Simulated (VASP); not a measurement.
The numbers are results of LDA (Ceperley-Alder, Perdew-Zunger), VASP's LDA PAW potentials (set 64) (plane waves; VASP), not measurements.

Input for VASP

KPOINTS:
```
Automatic mesh
0
Gamma
  5 5 5
```

### POSCAR
```
BaZrO3
4.1177810
  0.9999999982   0.0000000000   0.0000000000
  0.0000000000   0.9999999982   0.0000000000
  0.0000000000   0.0000000000   0.9999999982
Ba Zr O
1 1 3
Direct
  0.0000000000   0.0000000000   0.0000000000
  0.5000000000   0.5000000000   0.5000000000
  0.5000000000   0.0000000000   0.5000000000
  0.0000000000   0.5000000000   0.5000000000
  0.5000000000   0.5000000000   0.0000000000
```

**INCAR**
```
SYSTEM = BaZrO3
PREC = Accurate
ENCUT = 520
EDIFF = 1E-7
NELM = 100
ALGO = Normal
LREAL = .FALSE.
LASPH = .TRUE.
ISMEAR = 0
SIGMA = 0.05
LMAXMIX = 4
LWAVE = .FALSE.
LCHARG = .FALSE.
ISIF = 2
```

POTCAR, in this order: Ba_sv Zr_sv O (LDA.64 set). Program: vasp_std.

The resulting files:

### OSZICAR
```
       N       E                     dE             d eps       ncg     rms          rms(c)
DAV:   1     0.320166868998E+03    0.32017E+03   -0.22539E+04   480   0.164E+03
DAV:   2    -0.333948284143E+02   -0.35356E+03   -0.35050E+03   624   0.397E+02
DAV:   3    -0.526502942684E+02   -0.19255E+02   -0.19240E+02   816   0.905E+01
DAV:   4    -0.529694049392E+02   -0.31911E+00   -0.31907E+00   672   0.102E+01
DAV:   5    -0.529772231110E+02   -0.78182E-02   -0.78180E-02   696   0.110E+00    0.343E+01
DAV:   6    -0.458449346132E+02    0.71323E+01   -0.44452E+01   560   0.445E+01    0.159E+01
DAV:   7    -0.457562276660E+02    0.88707E-01   -0.33451E+00   688   0.109E+01    0.904E+00
DAV:   8    -0.457053825966E+02    0.50845E-01   -0.29561E-01   648   0.418E+00    0.728E-01
DAV:   9    -0.457014908101E+02    0.38918E-02   -0.52883E-02   656   0.130E+00    0.419E-01
DAV:  10    -0.457014571099E+02    0.33700E-04   -0.12500E-02   680   0.977E-01    0.219E-01
DAV:  11    -0.457011792084E+02    0.27790E-03   -0.19238E-03   616   0.382E-01    0.306E-02
DAV:  12    -0.457011756166E+02    0.35919E-05   -0.87520E-05   688   0.688E-02    0.192E-02
DAV:  13    -0.457011760022E+02   -0.38567E-06   -0.31657E-06   656   0.144E-02    0.212E-03
DAV:  14    -0.457011760029E+02   -0.65620E-09   -0.26526E-07   608   0.400E-03
   1 F= -.45701176E+02 E0= -.45701176E+02  d E =-.549781E-23
```

### OUTCAR
```
------------------------ aborting loop because EDIFF is reached ----------------------------------------
  FORCE on cell =-STRESS in cart. coord.  units (eV):
  Direction    XX          YY          ZZ          XY          YZ          ZX
  --------------------------------------------------------------------------------------
  Total        2.4439094      2.4439094      2.4439094      0.0000000      0.0000000      0.0000000
  in kB       56.0797356     56.0797356     56.0797356      0.0000000      0.0000000      0.0000000
  external PRESSURE =      56.0797356 kB  Pullay stress =       0.0000000 kB
  volume of cell :       69.82
      direct lattice vectors                 reciprocal lattice vectors
     4.117780992  0.000000000  0.000000000     0.242849244  0.000000000  0.000000000
     0.000000000  4.117780992  0.000000000     0.000000000  0.242849244  0.000000000
     0.000000000  0.000000000  4.117780992     0.000000000  0.000000000  0.242849244
 POSITION                                       TOTAL-FORCE (eV/Angst)
 -----------------------------------------------------------------------------------
      0.00000      0.00000      0.00000         0.000000      0.000000      0.000000
      2.05889      2.05889      2.05889         0.000000      0.000000      0.000000
      2.05889      0.00000      2.05889         0.000000      0.000000      0.000000
      0.00000      2.05889      2.05889         0.000000      0.000000      0.000000
      2.05889      2.05889      0.00000         0.000000      0.000000      0.000000
 -----------------------------------------------------------------------------------
    total drift:                                0.000000     -0.000000     -0.000000
  FREE ENERGIE OF THE ION-ELECTRON SYSTEM (eV)
  ---------------------------------------------------
  free  energy   TOTEN  =       -45.7011760029 eV

  energy  without entropy=      -45.7011760029  energy(sigma->0) =      -45.70117600
```
(Selected blocks of OUTCAR.)

### OUTCAR
```
 val. band max:        3.7505814909   @ k =   0.4000   0.4000   0.4000

 cond. band min:       7.0384607026   @ k =   0.0000   0.0000   0.0000


 Fermi energy:         4.0942410997

 k-point     1 :       0.0000    0.0000    0.0000
  band No.  band energies     occupation
      1     -42.4719      2.00000
      2     -21.1193      2.00000
      3     -20.8902      2.00000
      4     -20.8902      2.00000
      5     -20.8902      2.00000
      6     -12.2762      2.00000
      7     -12.0234      2.00000
      8     -12.0234      2.00000
      9      -6.3025      2.00000
     10      -6.3025      2.00000
     11      -6.3025      2.00000
     12       2.5081      2.00000
     13       2.5081      2.00000
     14       2.5081      2.00000
     15       2.7813      2.00000
     16       2.7813      2.00000
     17       2.7813      2.00000
     18       3.7194      2.00000
     19       3.7194      2.00000
     20       3.7194      2.00000
     21       7.0385      0.00000
     22       7.0385      0.00000
     23       7.0385      0.00000
     24       8.4411      0.00000

 k-point     2 :       0.2000    0.0000    0.0000
  band No.  band energies     occupation
      1     -42.4703      2.00000
      2     -21.2309      2.00000
      3     -20.8868      2.00000
      4     -20.8868      2.00000
      5     -20.8620      2.00000
      6     -12.3352      2.00000
      7     -12.0123      2.00000
      8     -11.6730      2.00000
      9      -6.2739      2.00000
     10      -6.2739      2.00000
     11      -6.2001      2.00000
     12       1.8200      2.00000
     13       2.3189      2.00000
     14       2.3189      2.00000
     15       2.4304      2.00000
     16       2.4304      2.00000
     17       2.4709      2.00000
     18       2.7925      2.00000
     19       3.6140      2.00000
     20       3.6140      2.00000
     21       7.1907      0.00000
     22       7.9677      0.00000
     23       7.9677      0.00000
     24       9.1038      0.00000
...
```

Unless said otherwise, spin-orbit coupling is left out, though it shifts the bands of the heavy elements here.

The compound is BaZrO3 in the cubic perovskite structure. This cell is one point of a volume scan, at 0.97 of the reference volume. The band edges are the extremes on the 5 5 5 mesh only, which misses the zone corner R (0.5, 0.5, 0.5), where the valence band of this compound has its maximum.
